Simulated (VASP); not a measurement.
Level of theory: PBE GGA, VASP's PBE PAW potentials (set 64) (plane waves; VASP).

The input files of a VASP run:

**INCAR**
```
! general
SYSTEM   =  HfN
PREC     =  Accurate
ENCUT    =  600
LREAL    =  .False.   ! projection in real space or not
LASPH    =  .True.   ! aspherical one-centre terms

! electronic loop
EDIFF    =  1E-7   ! SCF stop (eV)
NELM     =  100   ! most electronic steps
ALGO     =  Normal   ! blocked Davidson
LMAXMIX  =  6

! smearing
ISMEAR   =  1
SIGMA    =  0.1   ! width (eV)

! functional
GGA      =  PE   ! PBE

! ions
ISIF     =  2

! output
LWAVE    =  .False.
LCHARG   =  .False.
```

POSCAR:
```
HfN
1
   -0.0000000000     2.2671672371     2.2671672371
    2.2671672371    -0.0000000000     2.2671672371
    2.2671672371     2.2671672371     0.0000000000
Hf N
1 1
Direct
  0.0000000000   0.0000000000   0.0000000000
  0.4779460469   0.5220539531   0.4779460469
```

File KPOINTS:
```
Regular mesh
0
Gamma
 14 14 14
```

POTCAR, in this order: Hf_pv N (PBE.64 set). Program: vasp_std.

Unless said otherwise, spin-orbit coupling is left out, though it shifts the bands of the heavy elements here.

Q: Estimate the energy per atom (σ→0), pressure, largest force, band gap (on the k-mesh).

A: 
```
Quantity                                                    Result
------------------------  ----------------------------------------
energy per atom (σ→0)                              -10.849 eV/atom
band gap (on the k-mesh)  none (metal, semimetal or under 0.01 eV)
pressure                                                  1.27 GPa
largest force                                           1.133 eV/Å
```

**OSZICAR**
```
...
DAV:   8    -0.217106678503E+02    0.10543E-01   -0.14085E-01  6386   0.370E+00    0.672E+00
DAV:   9    -0.216987728859E+02    0.11895E-01   -0.63278E-02  6538   0.186E+00    0.154E+00
DAV:  10    -0.216983888837E+02    0.38400E-03   -0.21091E-03  6311   0.448E-01    0.396E-01
DAV:  11    -0.216983900731E+02   -0.11893E-05   -0.29100E-04  6829   0.151E-01    0.512E-02
DAV:  12    -0.216983861084E+02    0.39646E-05   -0.19850E-05  6429   0.436E-02    0.471E-02
DAV:  13    -0.216983855895E+02    0.51891E-06   -0.86286E-07  6521   0.107E-02    0.264E-03
DAV:  14    -0.216983856118E+02   -0.22288E-07   -0.69002E-09  3578   0.979E-04
   1 F= -.21698386E+02 E0= -.21697979E+02  d E =-.121982E-02
```

The compound is HfN in the rock salt structure. This cell was strained or had an atom moved on purpose. The electron count is odd and the run is not spin-polarised, which forces a metal.
